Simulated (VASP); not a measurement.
OSZICAR of a VASP run on CuGaSe2 (chalcopyrite):

**OSZICAR**
```
       N       E                     dE             d eps       ncg     rms          rms(c)
DAV:   1     0.737881918445E+03    0.73788E+03   -0.31263E+04  2631   0.237E+03
DAV:   2     0.106310378516E+03   -0.63157E+03   -0.61412E+03  2620   0.604E+02
DAV:   3    -0.206871757760E+02   -0.12700E+03   -0.12380E+03  3083   0.223E+02
DAV:   4    -0.299435176469E+02   -0.92563E+01   -0.91563E+01  3562   0.611E+01
DAV:   5    -0.302324433200E+02   -0.28893E+00   -0.28809E+00  3688   0.113E+01    0.146E+01
DAV:   6    -0.299278022575E+02    0.30464E+00   -0.39826E+01  3704   0.110E+02    0.978E+00
DAV:   7    -0.279310084293E+02    0.19968E+01   -0.10207E+01  3352   0.798E+01    0.442E+00
DAV:   8    -0.281938104039E+02   -0.26280E+00   -0.38628E+00  3992   0.232E+01    0.348E+00
DAV:   9    -0.280488598150E+02    0.14495E+00   -0.11373E+00  3607   0.214E+01    0.561E-01
DAV:  10    -0.280542527930E+02   -0.53930E-02   -0.78468E-02  4096   0.442E+00    0.211E-01
DAV:  11    -0.280549947408E+02   -0.74195E-03   -0.15469E-02  3839   0.188E+00    0.150E-01
DAV:  12    -0.280545485214E+02    0.44622E-03   -0.25847E-03  3624   0.120E+00    0.277E-02
DAV:  13    -0.280545719423E+02   -0.23421E-04   -0.28089E-04  4087   0.179E-01    0.218E-02
DAV:  14    -0.280545776937E+02   -0.57515E-05   -0.67464E-05  3728   0.132E-01    0.908E-03
DAV:  15    -0.280545763108E+02    0.13829E-05   -0.15657E-05  3079   0.962E-02    0.577E-03
DAV:  16    -0.280545765853E+02   -0.27447E-06   -0.79897E-06  3344   0.428E-02
   1 F= -.19534413E+01 E0= -.19534413E+01  d E =-.195344E+01
```

Problem. Which electronic solver shows in the log?

Solution. It is blocked Davidson (ALGO = Normal, or the opening steps of other solvers). The INCAR had ALGO = Normal.

Problem. Can the final energy be trusted as converged?

Solution. Self-consistency was reached. It stopped with EDIFF = 1E-6, NELM = 100, NSW = 40 and EDIFFG = -0.02 after 1 ionic step (PBE GGA, plane waves, VASP's PBE PAW potentials (set 64)).

The compound is CuGaSe2 in the chalcopyrite structure. The run starts from a cell already relaxed at 30 GPa and keeps that pressure (PSTRESS = 300). F in the last line is therefore the enthalpy E + PV, which is why it differs from the electronic energy of -28.05 eV above it.
